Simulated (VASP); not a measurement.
# CaSi2Au2 (P-3m1) in VASP: notebook

Runs on CaSi2Au2. Level: PBEsol. Tasks: single point, relaxation of cell and atoms.

All numbers are computed with VASP 6.6.1; they aren't measurements. Logs are shortened: lines on timing, memory, paths and dates and some standing lists are left out, and cuts for length are marked.

## Step 1: The cell of the first run

The structure is trigonal, space group P-3m1 (No. 164). The conventional cell has a = 3.889 Å, b = 3.889 Å, c = 8.836 Å, α = 90.00°, β = 90.00°, γ = 120.00°. Ca (site symmetry -3m) has 2 Au at 3.05 Å and 6 Si at 3.13 Å and 6 Ca at 3.89 Å within 4.0 Å. Within 3.2 Å of Si (site symmetry 3m) lie 3 Au at 2.41 Å and 3 Ca at 3.13 Å. Au (site symmetry 3m) has 3 Si at 2.41 Å and 1 Au at 2.74 Å and 1 Ca at 3.05 Å within 3.2 Å.

## Step 2: Single point, PBEsol

Input file INCAR:

```
  PREC = Accurate
  ENCUT = 520
  EDIFF = 1E-6
  ISMEAR = 0
  SIGMA = 0.1
  LREAL = F
  LASPH = T
  NELM = 60
  ALGO = Fast
  ISIF = 2
  LWAVE = F
  LCHARG = T
  GGA = PS
  LELF = T
  LVHAR = T
  NBANDS = 28
```

Input file KPOINTS:

```
Automatic mesh
0
Gamma
  6 6 4
```

Input file POSCAR:

```
CaSi2Au2
1.0
    3.8892864411      0.0000000000      0.0000000000
   -1.9446432206      3.3682208606      0.0000000000
    0.0000000000      0.0000000000      8.8357764400
Ca Si Au
1 2 2
Direct
    0.0000000000      0.0000000000      0.0000000000
    0.3333333333      0.6666666667      0.2464502823
    0.6666666667      0.3333333333      0.7535497177
    0.0000000000      0.0000000000      0.3450198632
    0.0000000000      0.0000000000      0.6549801368
```

Potentials or basis: VASP PAW PBE potentials, release 64 (Ca_sv, Si, Au).

Launch:

```
$ cat potpaw_PBE.64/Ca_sv/POTCAR potpaw_PBE.64/Si/POTCAR potpaw_PBE.64/Au/POTCAR > POTCAR
$ mpirun -np 1 vasp_std > vasp.out
```

OUTCAR:

```text
PREC = Accurate
   ENCUT = 520
   EDIFF = 1E-6
   ISMEAR = 0
   LREAL = F
   LASPH = T
   NELM = 60
   ISIF = 2
   GGA = PS

 ion  position               nearest neighbor table
   1  0.000  0.000  0.000-   4 3.05   5 3.05   2 3.13   3 3.13   3 3.13   2 3.13   3 3.13   2 3.13

   2  0.333  0.667  0.246-   4 2.41   4 2.41   4 2.41   1 3.13   1 3.13   1 3.13
   3  0.667  0.333  0.754-   5 2.41   5 2.41   5 2.41   1 3.13   1 3.13   1 3.13
   4  0.000  0.000  0.345-   2 2.41   2 2.41   2 2.41   5 2.74   1 3.05
   5  0.000  0.000  0.655-   3 2.41   3 2.41   3 2.41   4 2.74   1 3.05

  LATTYP: Found a hexagonal cell.
 ALAT       =     3.8892864411
 C/A-ratio  =     2.2718245554

  Lattice vectors:

 A1 = (   3.8892864411,   0.0000000000,   0.0000000000)
 A2 = (  -1.9446432206,   3.3682208606,   0.0000000000)
 A3 = (   0.0000000000,   0.0000000000,   8.8357764400)

Analysis of symmetry for initial positions (statically):
=====================================================================
 Subroutine PRICEL returns:
 Original cell was already a primitive cell.

 Routine SETGRP: Setting up the symmetry group for a
 hexagonal supercell.

 Subroutine GETGRP returns: Found 12 space group operations
 (whereof 12 operations were pure point group operations)
 out of a pool of 24 trial point group operations.

The static configuration has the point symmetry D_3d.

Analysis of symmetry for dynamics (positions and initial velocities):
=====================================================================
 Subroutine PRICEL returns:
 Original cell was already a primitive cell.

 Routine SETGRP: Setting up the symmetry group for a
 hexagonal supercell.

 Subroutine GETGRP returns: Found 12 space group operations
 (whereof 12 operations were pure point group operations)
 out of a pool of 24 trial point group operations.

The dynamic configuration has the point symmetry D_3d.

 Subroutine INISYM returns: Found 12 space group operations
 (whereof 12 operations are pure point group operations),
 and found     1 'primitive' translations

----------------------------------------------------------------------------------------

                                     Primitive cell

  volume of cell :     115.7485

[... 91 lines left out ...]
   ENCUT  =  520.0 eV  38.22 Ry    6.18 a.u.   7.23  7.23 16.43*2*pi/ulx,y,z
   NELM   =     60;   NELMIN=  2; NELMDL= -5     # of ELM steps
   EDIFF  = 0.1E-05   stopping-criterion for ELM
   LREAL  =      F    real-space projection
   EDIFFG = 0.1E-04   stopping-criterion for IOM
   NSW    =      0    number of steps for IOM
   IBRION =     -1    ionic relax: 0-MD 1-quasi-New 2-CG
   NFREE  =      0    steps in history (QN), initial steepest desc. (CG)
   ISIF   =      2    stress and relaxation
   ISYM   =      2    0-nonsym 1-usesym 2-fastsym
   POTIM  = 0.5000    time-step for ionic-motion
   TEBEG  =    0.0;   TEEND  =   0.0 temperature during run
   PSTRESS=    0.0 pullay stress
   NELECT =      40.0000    total number of electrons
   NUPDOWN=      -1.0000    fix difference up-down
   EMIN   =  10.00;   EMAX   =-10.00  energy-range for DOS
   EFERMI =   0.00;   METHOD = LEGACY
   ISMEAR =     0;   SIGMA  =   0.10  broadening in eV -4-tet -1-fermi 0-gaus
   EFERMI_NEDOS =   21; number of points for ismear=-14 and -15
   IALGO  =     68    algorithm
   IMIX   =      4    mixing-type and parameters
     AMIX     =   0.40;   BMIX     =  1.00
     AMIX_MAG =   1.60;   BMIX_MAG =  1.00
  volume/ion in A,a.u.               =      23.15       156.22
  Fermi-wavevector in a.u.,A,eV,Ry     =   1.148832  2.170977 17.957165  1.319814
  Thomas-Fermi vector in A             =   2.285505
   LORBIT       =      0    0 simple, 1 ext, 2 COOP (PROOUT), +10 PAW based schemes
   GGA     = PS    functional components
   LHFCALC =     F    Hartree Fock is set to
   AEXX    =    0.0000 exact exchange contribution
   IVDW    =     0    specifies the selected vdW correction
   LEPSILON=     F    determine dielectric tensor
   LRPA    =     F    only Hartree local field effects (RPA)
 non-spin polarized calculation
 RMM-DIIS sequential band-by-band and
 Gauss-broadening in eV      SIGMA  =   0.10
  energy-cutoff  :      520.00
  volume of cell :      115.75
 maximum number of plane-waves:      3141
 NGX is ok and might be reduce to    30
   NGX = 15   NGY = 15   NGZ = 33

 number of electron      39.9999997 magnetization

 Free energy of the ion-electron system (eV)
  ---------------------------------------------------
  ext. energy  EPLUGINS =         0.00000000
  ---------------------------------------------------
  free energy    TOTEN  =       -21.54847980 eV

  energy without entropy =      -21.53574996  energy(sigma->0) =      -21.54211488

 E-fermi :   5.2222     XC(G=0):  -9.9574

 val. band max:        5.1803217720   @ k =   0.3333   0.3333   0.5000
 cond. band min:       5.2702745476   @ k =   0.1667   0.1667   0.2500
 fundamental gap:      0.0899527756
 Fermi energy:         5.2222052770

 k-point     1 :       0.0000    0.0000    0.0000
  band No.  band energies     occupation
      1     -35.5403      2.00000
      2     -16.6901      2.00000
      3     -16.5999      2.00000
      4     -16.5999      2.00000
      5      -4.8240      2.00000
      6      -4.2794      2.00000
[... 733 lines left out ...]
     27      10.2095      0.00000
     28      10.2100      0.00000

------------------------ aborting loop because EDIFF is reached ----------------------------------------

  FORCE on cell =-STRESS in cart. coord.  units (eV):
  Direction    XX          YY          ZZ          XY          YZ          ZX
  --------------------------------------------------------------------------------------
  -------------------------------------------------------------------------------------
  Total       -0.0699049     -0.0699049      0.1161310      0.0000000      0.0000000     -0.0000000
  in kB       -0.9676158     -0.9676158      1.6074725      0.0000000      0.0000000     -0.0000000
  external PRESSURE =      -0.1092530 kB  Pullay stress =       0.0000000 kB

 VOLUME and BASIS-vectors are now :
 -----------------------------------------------------------------------------
  energy-cutoff  :      520.00
  volume of cell :      115.75
      direct lattice vectors                 reciprocal lattice vectors
     3.889286441  0.000000000  0.000000000     0.257116573  0.148446322  0.000000000
    -1.944643221  3.368220861  0.000000000     0.000000000  0.296892645  0.000000000
     0.000000000  0.000000000  8.835776440     0.000000000  0.000000000  0.113176245

 POSITION                                       TOTAL-FORCE (eV/Angst)
 -----------------------------------------------------------------------------------
      0.00000      0.00000      0.00000         0.000000      0.000000     -0.000000
     -0.00000      2.24548      2.17758         0.000000      0.000000      0.011960
      1.94464      1.12274      6.65820         0.000000     -0.000000     -0.011960
      0.00000      0.00000      3.04852        -0.000000      0.000000      0.002863
      0.00000      0.00000      5.78726        -0.000000     -0.000000     -0.002863
 -----------------------------------------------------------------------------------
    total drift:                                0.000000     -0.000000      0.000000

  FREE ENERGIE OF THE ION-ELECTRON SYSTEM (eV)
  ---------------------------------------------------
  free  energy   TOTEN  =       -21.5484798006 eV

  energy  without entropy=      -21.5357499563  energy(sigma->0) =      -21.54211488
```

Run time: 67 s. Hardware: 1 thread of Intel Xeon 6975P-C (Granite Rapids), shared host; peak memory 0.28 GiB.

What came out:

```
Free energy            : -21.5485 eV
Pressure               : 0.0 GPa
Largest force          : 0.012 eV/Å
Band gap on the k mesh : zero (bands 20 and 21 overlap by 2.45 eV)
```

Forces on the atoms (eV/Å):
```
Ca   0.000  0.000  0.000
Si   0.000  0.000  0.012
Si   0.000  0.000 -0.012
Au   0.000  0.000  0.003
Au   0.000  0.000 -0.003
```

Stress tensor (GPa, compression positive):
```
-0.10  0.00  0.00
 0.00 -0.10  0.00
 0.00  0.00  0.16
```

Caveat: the PAW data sets were made with another functional, which shifts forces and pressure a little; spin-orbit coupling is left out, which moves the levels of the heavy elements.

## Step 3: Single point, PBEsol

Input file INCAR:

```
PREC     = Accurate       # precision mode
ENCUT    = 520            # plane-wave cutoff, eV
EDIFF    = 1E-6           # SCF threshold, eV
ISMEAR   = 0              # smearing method
SIGMA    = 0.1            # smearing width, eV
LREAL    = False          # projectors in reciprocal space
LASPH    = True           # aspherical terms in the spheres
NELM     = 100            # most SCF steps
ALGO     = Fast           # electronic algorithm
ISIF     = 2              # what is computed and relaxed
LWAVE    = False          # write WAVECAR
LCHARG   = False          # write CHGCAR
GGA      = PS             # functional
NBANDS   = 28             # bands
```

Input file KPOINTS:

```
Automatic mesh
0
Gamma
  12 12 4
```

Input file POSCAR:

```
CaSi2Au2
1.0
    3.8852428529      0.0000000000      0.0000000000
   -1.9426214265      3.3647190104      0.0000000000
    0.0000000000      0.0000000000      8.8373082061
Ca Si Au
1 2 2
Direct
    0.0000000000      0.0000000000      0.0000000000
    0.3333333333      0.6666666667      0.2457028427
    0.6666666667      0.3333333333      0.7542971573
    0.0000000000      0.0000000000      0.3449110949
    0.0000000000      0.0000000000      0.6550889051
```

Potentials or basis: VASP PAW PBE potentials, release 64 (Ca_sv, Si, Au).

Launch:

```
$ cat potpaw_PBE.64/Ca_sv/POTCAR potpaw_PBE.64/Si/POTCAR potpaw_PBE.64/Au/POTCAR > POTCAR
$ mpirun -np 1 vasp_std > vasp.out
```

Run time: 4 min. Hardware: 1 thread of Intel Xeon 6975P-C (Granite Rapids), shared host; peak memory 0.39 GiB.

It converged, with:

```
Free energy            : -21.5243 eV
Pressure               : 0.0 GPa
Largest force          : 0.015 eV/Å
Band gap on the k mesh : zero (bands 20 and 21 overlap by 2.59 eV)
```

Forces on the atoms (eV/Å):
```
Ca   0.000  0.000  0.000
Si   0.000  0.000  0.004
Si   0.000  0.000 -0.004
Au   0.000  0.000  0.015
Au   0.000  0.000 -0.015
```

Levels at points of the mesh, in eV from the Fermi level:
| k point | band 18 | band 19 | band 20 | band 21 | band 22 | band 23 |
| --- | --- | --- | --- | --- | --- | --- |
| (0.00, 0.00, 0.00) | 0.16 | 0.17 | 2.00 | 2.00 | 3.07 | 3.07 |
| (0.50, 0.00, 0.00) | -3.03 | -1.54 | -0.77 | 0.43 | 0.71 | 0.92 |
| (0.00, 0.00, 0.50) | -1.96 | 1.86 | 1.86 | 3.09 | 3.32 | 3.32 |
| (0.50, 0.00, 0.50) | -3.06 | -1.01 | -0.74 | 0.19 | 0.63 | 1.21 |

Caveat: the PAW data sets were made with another functional, which shifts forces and pressure a little; spin-orbit coupling is left out, which moves the levels of the heavy elements.

## Step 4: Relaxation of cell and atoms, PBEsol

This run uses another cell than the first one, of 20.35 Å³/atom.

Input file INCAR:

```
PREC = Accurate ; ENCUT = 600
EDIFF = 1E-7 ; ISMEAR = 0
SIGMA = 0.1 ; LREAL = False
LASPH = True ; NELM = 80
ALGO = Normal ; ISIF = 3
LWAVE = False ; LCHARG = False
GGA = PS ; IBRION = 2
NSW = 90 ; EDIFFG = -0.04
```

Input file KPOINTS:

```
regular mesh
0
Gamma
  6 6 4
```

Input file POSCAR:

```
CaSi2Au2
1.0
    4.9189835880      0.0000000000      0.0000000000
   -2.4594917940      4.2599647480      0.0000000000
    0.0000000000      0.0000000000      4.8553632641
Ca Si Au
1 2 2
Direct
    0.0000000000      0.0000000000      0.0000000000
    0.3333333333      0.6666666667      0.2775000000
    0.6666666667      0.3333333333      0.7225000000
    0.0000000000      0.0000000000      0.3809000000
    0.0000000000      0.0000000000      0.6191000000
```

Launch:

```
$ cat potpaw_PBE.64/Ca_sv/POTCAR potpaw_PBE.64/Si/POTCAR potpaw_PBE.64/Au/POTCAR > POTCAR
$ mpirun -np 1 vasp_std > vasp.out
```

Run time: 19 min. Hardware: 1 thread of Intel Xeon 6975P-C (Granite Rapids), shared host; peak memory 0.31 GiB.

The run converged. Its results:

```yaml
Free_energy: -21.4254 eV
Relaxed_volume: 22.99 Å³/atom
Relaxed_cell: a = 3.912 Å, b = 3.912 Å, c = 8.674 Å, α = 90.00°, β = 90.00°, γ = 120.00°
Space_group_after_relaxing_to_0.1_Å: P-3m1 (No. 164)
Pressure_after_relaxing: 0.0 GPa
Largest_force_after_relaxing: 0.004 eV/Å
Band_gap_on_the_k_mesh: zero (bands 20 and 21 overlap by 2.47 eV)
```

Forces on the atoms (eV/Å):
```
Ca   0.000  0.000  0.000
Si   0.000  0.000 -0.004
Si   0.000  0.000  0.004
Au   0.000  0.000 -0.002
Au   0.000  0.000  0.002
```

Stress tensor (GPa, compression positive):
```
-0.02  0.00  0.00
 0.00 -0.02  0.00
 0.00  0.00 -0.10
```

Final structure:
```cif
data_structure
_symmetry_space_group_name_H-M 'P 1'
_symmetry_Int_Tables_number 1
_cell_length_a 3.9122
_cell_length_b 3.9122
_cell_length_c 8.6737
_cell_angle_alpha 90.000
_cell_angle_beta 90.000
_cell_angle_gamma 120.000
_cell_volume 114.97
loop_
_atom_site_label
_atom_site_type_symbol
_atom_site_fract_x
_atom_site_fract_y
_atom_site_fract_z
_atom_site_occupancy
Ca1 Ca 0.00000 0.00000 0.00000 1
Si1 Si 0.33333 0.66667 0.24797 1
Si2 Si 0.66667 0.33333 0.75203 1
Au1 Au 0.00000 0.00000 0.34431 1
Au2 Au 0.00000 0.00000 0.65569 1
```

Levels at points of the mesh, in eV from the Fermi level:
```csv
k point,band 18,band 19,band 20,band 21,band 22,band 23
"(0.00, 0.00, 0.00)",0.31,0.33,1.97,1.97,2.97,2.97
"(0.50, 0.00, 0.00)",-3.04,-1.53,-0.72,0.30,0.82,0.87
"(0.00, 0.00, 0.50)",-1.87,1.80,1.80,3.26,3.26,3.27
"(0.50, 0.00, 0.50)",-3.08,-0.96,-0.69,0.07,0.72,1.17
```

Caveat: a cell axis changed by over 15 % at a fixed basis, so the end point is rough; the PAW data sets were made with another functional, which shifts forces and pressure a little; spin-orbit coupling is left out, which moves the levels of the heavy elements.

## Step 5: The runs side by side

```csv
task,cell,k mesh,cutoff (eV),gap on the mesh (eV),pressure (GPa),largest force (eV/Å)
single point,"a = 3.889, b = 3.889, c = 8.836 Å, angles 90.0, 90.0, 120.0°, 5 atoms, atomic positions A",6 × 6 × 4,520,none,0.0,0.01
single point,"a = 3.885, b = 3.885, c = 8.837 Å, angles 90.0, 90.0, 120.0°, 5 atoms, atomic positions B",12 × 12 × 4,520,none,0.0,0.01
relaxation of cell and atoms,"relaxed from a = 4.919, b = 4.919, c = 4.855 Å, angles 90.0, 90.0, 120.0°, 5 atoms, atomic positions C",6 × 6 × 4,600,none,0.0,-
```

Alike in all rows: level PBEsol; potentials or basis VASP PAW PBE potentials, release 64 (Ca_sv, Si, Au); no spin polarisation; smearing gaussian 0.1 eV.

Caveats: the PAW data sets were made with another functional, which shifts forces and pressure a little; spin-orbit coupling is left out, which moves the levels of the heavy elements; a cell axis changed by over 15 % at a fixed basis, so the end point is rough (at least some runs).

Absolute energies hang on the potentials; compare differences alone.

The gap in the log of VASP goes by the Fermi energy; the results here count the filled bands.